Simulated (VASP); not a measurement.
A run of VASP 6.6.1 is set up as follows.

INCAR

```
PREC = Accurate
ENCUT = 600
EDIFF = 1E-7
ISMEAR = -1
SIGMA = 0.05
LREAL = False
LASPH = True
NELM = 60
ALGO = Fast
ISIF = 2
LWAVE = False
LCHARG = False
LMAXMIX = 4
GGA = PE
NBANDS = 18
```

The input KPOINTS:

```
regular mesh
0
Gamma
  7 7 7
```

The input POSCAR:

```
CsRe
1.0
    0.0000000000      3.4223023900      3.4223023900
    3.4223023900      0.0000000000      3.4223023900
    3.4223023900      3.4223023900      0.0000000000
Cs Re
1 1
Direct
    0.2500000000      0.2500000000      0.2500000000
    0.5000000000      0.5000000000      0.5000000000
```

The input KPOINTS_OPT:

```
path GXWKGLUWLK,UX
20
line-mode
reciprocal
 0.0000000000  0.0000000000  0.0000000000  G
 0.5000000000  0.0000000000  0.5000000000  X

 0.5000000000  0.0000000000  0.5000000000  X
 0.5000000000  0.2500000000  0.7500000000  W

 0.5000000000  0.2500000000  0.7500000000  W
 0.3750000000  0.3750000000  0.7500000000  K

 0.3750000000  0.3750000000  0.7500000000  K
 0.0000000000  0.0000000000  0.0000000000  G

 0.0000000000  0.0000000000  0.0000000000  G
 0.5000000000  0.5000000000  0.5000000000  L

 0.5000000000  0.5000000000  0.5000000000  L
 0.6250000000  0.2500000000  0.6250000000  U

 0.6250000000  0.2500000000  0.6250000000  U
 0.5000000000  0.2500000000  0.7500000000  W

 0.5000000000  0.2500000000  0.7500000000  W
 0.5000000000  0.5000000000  0.5000000000  L

 0.5000000000  0.5000000000  0.5000000000  L
 0.3750000000  0.3750000000  0.7500000000  K

 0.6250000000  0.2500000000  0.6250000000  U
 0.5000000000  0.0000000000  0.5000000000  X
```

Potentials or basis: VASP PAW PBE potentials, release 64 (Cs_sv, Re_pv).

The run is started by

```bash
$ cat potpaw_PBE.64/Cs_sv/POTCAR potpaw_PBE.64/Re_pv/POTCAR > POTCAR
$ mpirun -np 1 vasp_std > vasp.out
```

Estimate the band gap along the path.

none (metal or under the smearing width).

Estimate the pressure.

-0.7 GPa.

Levels at the corners of the path, in eV from the Fermi level:
| point | band 8 | band 9 | band 10 | band 11 | band 12 | band 13 | band 14 | band 15 |
| --- | --- | --- | --- | --- | --- | --- | --- | --- |
| Γ | -2.31 | -0.62 | -0.62 | 0.48 | 0.48 | 0.48 | 3.40 | 3.40 |
| X | -1.05 | -0.99 | -0.18 | -0.18 | -0.13 | 0.89 | 1.99 | 5.01 |
| X | -1.05 | -0.99 | -0.18 | -0.18 | -0.13 | 0.89 | 1.99 | 5.01 |
| W | -1.06 | -0.92 | -0.41 | -0.07 | 0.29 | 0.55 | 3.01 | 3.43 |
| W | -1.06 | -0.92 | -0.41 | -0.07 | 0.29 | 0.55 | 3.01 | 3.43 |
| K | -1.10 | -0.77 | -0.48 | -0.04 | 0.13 | 0.57 | 2.52 | 4.41 |
| K | -1.10 | -0.77 | -0.48 | -0.04 | 0.13 | 0.57 | 2.52 | 4.41 |
| Γ | -2.31 | -0.62 | -0.62 | 0.48 | 0.48 | 0.48 | 3.40 | 3.40 |
| Γ | -2.31 | -0.62 | -0.62 | 0.48 | 0.48 | 0.48 | 3.40 | 3.40 |
| L | -0.68 | -0.50 | -0.50 | -0.50 | 0.04 | 0.04 | 2.80 | 4.20 |
| L | -0.68 | -0.50 | -0.50 | -0.50 | 0.04 | 0.04 | 2.80 | 4.20 |
| U | -1.10 | -0.77 | -0.48 | -0.04 | 0.13 | 0.57 | 2.52 | 4.41 |
| U | -1.10 | -0.77 | -0.48 | -0.04 | 0.13 | 0.57 | 2.52 | 4.41 |
| W | -1.06 | -0.92 | -0.41 | -0.07 | 0.29 | 0.55 | 3.01 | 3.43 |
| W | -1.06 | -0.92 | -0.41 | -0.07 | 0.29 | 0.55 | 3.01 | 3.43 |
| L | -0.68 | -0.50 | -0.50 | -0.50 | 0.04 | 0.04 | 2.80 | 4.20 |
| L | -0.68 | -0.50 | -0.50 | -0.50 | 0.04 | 0.04 | 2.80 | 4.20 |
| K | -1.10 | -0.77 | -0.48 | -0.04 | 0.13 | 0.57 | 2.52 | 4.41 |
| U | -1.10 | -0.77 | -0.48 | -0.04 | 0.13 | 0.57 | 2.52 | 4.41 |
| X | -1.05 | -0.99 | -0.18 | -0.18 | -0.13 | 0.89 | 1.99 | 5.01 |

Caveat: spin-orbit coupling is left out, which moves the levels of the heavy elements.

The PBE band structure behind this (2 atoms in its input) took 3.6 min of wall time on one MPI rank of Intel Xeon Platinum 8488C (Sapphire Rapids). The host was shared, so the time is rough.
